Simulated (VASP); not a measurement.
Level of theory: PBE GGA, VASP's PBE PAW potentials (set 64) (plane waves; VASP).

Input for VASP

**INCAR**
```
! general
SYSTEM  = Mg2Ge
PREC    = Accurate
ENCUT   = 400
LREAL   = .FALSE.
LASPH   = .TRUE.

! electronic loop
EDIFF   = 1E-6
NELM    = 100
ALGO    = Normal
LMAXMIX = 4

! smearing
ISMEAR  = 0
SIGMA   = 0.05

! functional
GGA     = PE

! ions
IBRION  = 2
NSW     = 60
ISIF    = 3
EDIFFG  = -0.02

! output
LWAVE   = .FALSE.
LCHARG  = .FALSE.
```

File KPOINTS:
```
kpoints
0
Gamma
6 6 6
```

POSCAR:
```
Mg2Ge
1
    0.0000000000     3.1950000000     3.1950000000
    3.1950000000     0.0000000000     3.1950000000
    3.1950000000     3.1950000000     0.0000000000
Mg Ge
2 1
Direct
  0.2500000000   0.2500000000   0.2500000000
  0.7500000000   0.7500000000   0.7500000000
  0.0000000000   0.0000000000   0.0000000000
```

POTCAR, in this order: Mg Ge_d (PBE.64 set). Program: vasp_std.

What VASP printed:

File OSZICAR:
```
       N       E                     dE             d eps       ncg     rms          rms(c)
DAV:   1     0.713317693403E+02    0.71332E+02   -0.80537E+03   441   0.192E+03
DAV:   2    -0.259640916153E+00   -0.71591E+02   -0.69530E+02   436   0.365E+02
DAV:   3    -0.858910337692E+01   -0.83295E+01   -0.83007E+01   526   0.938E+01
DAV:   4    -0.881676390896E+01   -0.22766E+00   -0.22756E+00   446   0.163E+01
DAV:   5    -0.882201280394E+01   -0.52489E-02   -0.52487E-02   555   0.261E+00    0.326E+00
DAV:   6    -0.841738837284E+01    0.40462E+00   -0.57251E-01   506   0.430E+00    0.172E+00
DAV:   7    -0.833381358170E+01    0.83575E-01   -0.28921E-01   516   0.376E+00    0.542E-01
DAV:   8    -0.833490406348E+01   -0.10905E-02   -0.19556E-02   506   0.231E+00    0.128E-01
DAV:   9    -0.833483122845E+01    0.72835E-04   -0.12085E-03   506   0.669E-01    0.253E-02
DAV:  10    -0.833485689831E+01   -0.25670E-04   -0.71602E-05   481   0.872E-02    0.117E-02
DAV:  11    -0.833486222654E+01   -0.53282E-05   -0.14159E-05   471   0.441E-02    0.286E-03
DAV:  12    -0.833486246630E+01   -0.23976E-06   -0.14830E-06   363   0.143E-02
   1 F= -.83348625E+01 E0= -.83348096E+01  d E =-.833486E+01
       N       E                     dE             d eps       ncg     rms          rms(c)
DAV:   1    -0.834604183728E+01   -0.11180E-01   -0.14463E-01   516   0.715E+00    0.574E-01
DAV:   2    -0.833800728858E+01    0.80345E-02   -0.13676E-02   496   0.204E+00    0.290E-01
DAV:   3    -0.833585448459E+01    0.21528E-02   -0.28873E-03   511   0.828E-01    0.877E-02
DAV:   4    -0.833561049446E+01    0.24399E-03   -0.20923E-04   476   0.236E-01    0.314E-02
DAV:   5    -0.833560243310E+01    0.80614E-05   -0.61133E-06   501   0.246E-02    0.113E-02
DAV:   6    -0.833560199983E+01    0.43327E-06   -0.92928E-07   251   0.184E-02
   2 F= -.83356020E+01 E0= -.83355589E+01  d E =-.739534E-03
```

OUTCAR:
```
------------------------ aborting loop because EDIFF is reached ----------------------------------------
  FORCE on cell =-STRESS in cart. coord.  units (eV):
  Direction    XX          YY          ZZ          XY          YZ          ZX
  --------------------------------------------------------------------------------------
  Total        0.0212232      0.0212232      0.0212232      0.0000000      0.0000000     -0.0000000
  in kB        0.5171519      0.5171519      0.5171519      0.0000000      0.0000000     -0.0000000
  external PRESSURE =       0.5171519 kB  Pullay stress =       0.0000000 kB
  volume of cell :       65.75
      direct lattice vectors                 reciprocal lattice vectors
    -0.000000000  3.203496718  3.203496718    -0.156079448  0.156079448  0.156079448
     3.203496718 -0.000000000  3.203496718     0.156079448 -0.156079448  0.156079448
     3.203496718  3.203496718  0.000000000     0.156079448  0.156079448 -0.156079448
  FREE ENERGIE OF THE ION-ELECTRON SYSTEM (eV)
  ---------------------------------------------------
  free  energy   TOTEN  =        -8.3356019998 eV

  energy  without entropy=       -8.3355158825  energy(sigma->0) =       -8.33555894

 reached required accuracy - stopping structural energy minimisation
```
(Selected blocks of OUTCAR.)

### CONTCAR
```
Mg2Ge
   1.00000000000000
    -0.0000000000000000    3.2034967183720569    3.2034967183720569
     3.2034967183720569   -0.0000000000000000    3.2034967183720569
     3.2034967183720569    3.2034967183720569    0.0000000000000000
  Mg              Ge
     2     1
Direct
     0.2500000000000000    0.2500000000000000    0.2500000000000000
     0.7500000000000000    0.7500000000000000    0.7500000000000000
     1.0000000000000000    0.0000000000000000    1.0000000000000000
```

The compound is Mg2Ge in the antifluorite structure. This run relaxes it. Symmetry was kept, so distortions that lower it aren't found. The start is the result of an earlier pass.
